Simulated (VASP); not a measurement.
These are PBE GGA, VASP's PBE PAW potentials (set 64) (plane waves; VASP) values and carry that method's errors.

Input for VASP

### KPOINTS
```
Automatic mesh
0
Gamma
4 4 4
0 0 0
```

### POSCAR
```
InP
1
    0.0000000000     2.8953330000     2.8953330000
    2.8953330000     0.0000000000     2.8953330000
    2.8953330000     2.8953330000     0.0000000000
In P
1 1
Direct
  0.0000000000   0.0000000000   0.0000000000
  0.2500000000   0.2500000000   0.2500000000
```

### INCAR
```
LREAL=.FALSE.
SYSTEM=InP
EDIFF=1E-8
ENCUT=500   # plane-wave cut-off (eV)
GGA=PE   # PBE
LASPH=.TRUE.
NBANDS=160
SIGMA=0.01   # width (eV)
ALGO=Exact
NELM=1
LOPTICS=.TRUE.
LWAVE=.TRUE.
PREC=Normal
LCHARG=.FALSE.
ISMEAR=0
```

POTCAR, in this order: In_d_GW P_GW (PBE.64 set). Program: vasp_std. Read from the step before: WAVECAR.

Output of the run:

File OSZICAR:
```
       N       E                     dE             d eps       ncg     rms          rms(c)
DIA:   1    -0.822435917729E+01   -0.82244E+01    0.00000E+00     0   0.000E+00
   1 F= -.82243592E+01 E0= -.82243592E+01  d E =-.490417-136
 imaginary and real dielectric function
```

OUTCAR:
```


 plasma frequency squared (from intraband transitions) (eV^2)
  --------------------------------------------------------------------------------------
       0.000       0.000      -0.000
      -0.000       0.000       0.000
      -0.000       0.000       0.000

 plasma frequency squared (from interband transitions, int dw w eps(2)(w)) (eV^2)
  --------------------------------------------------------------------------------------
     642.326       0.000       0.000      -0.000      -0.000       0.000
       0.000       0.000     642.326       0.000       0.000       0.000
      -0.000      -0.000       0.000      -0.000     642.326       0.000
```
(Selected blocks of OUTCAR.)

**OUTCAR**
```
 val. band max:        4.3150408796   @ k =   0.0000   0.0000   0.0000

 cond. band min:       5.2088576769   @ k =   0.0000   0.0000   0.0000



 k-point     1 :       0.0000    0.0000    0.0000
  band No.  band energies     occupation
      1     -10.0126      2.00000
      2     -10.0126      2.00000
      3     -10.0126      2.00000
      4      -9.8442      2.00000
      5      -9.8442      2.00000
      6      -7.4642      2.00000
      7       4.3150      2.00000
      8       4.3150      2.00000
      9       4.3150      2.00000
     10       5.2089      0.00000
     11       8.3702      0.00000
     12       8.3702      0.00000
     13       8.3703      0.00000
     14      13.0545      0.00000
     15      13.7627      0.00000
     16      13.7627      0.00000
     17      15.5602      0.00000
     18      15.5602      0.00000
     19      15.5602      0.00000
     20      18.3730      0.00000
     21      26.3325      0.00000
     22      26.3325      0.00000
     23      26.3325      0.00000
     24      28.4259      0.00000
     25      28.4259      0.00000
     26      28.4259      0.00000
     27      29.0669      0.00000
     28      29.0669      0.00000
     29      29.0669      0.00000
     30      29.4835      0.00000
     31      29.4835      0.00000
     32      37.3857      0.00000
     33      37.7859      0.00000
     34      37.7859      0.00000
     35      37.7859      0.00000
     36      38.4574      0.00000
     37      38.7754      0.00000
     38      38.7754      0.00000
     39      42.2485      0.00000
     40      42.2485      0.00000
     41      42.2485      0.00000
     42      42.5938      0.00000
     43      42.5938      0.00000
     44      42.5938      0.00000
     45      43.4189      0.00000
     46      43.4189      0.00000
     47      43.4189      0.00000
     48      45.0383      0.00000
     49      45.0383      0.00000
     50      45.0383      0.00000
     51      45.8343      0.00000
     52      45.8343      0.00000
...
```

This step starts from the orbitals of the step before and diagonalises the Hamiltonian once, to get many empty bands; the density is not updated. Unless said otherwise, spin-orbit coupling is left out, though it shifts the bands of the heavy elements here.

The compound is InP in the zinc blende structure. This cell is one point of a volume scan, at 0.96 of the reference volume. The k-mesh is coarse (spacing up to 0.47 per Å, 2π included), so the numbers may not be converged in it.
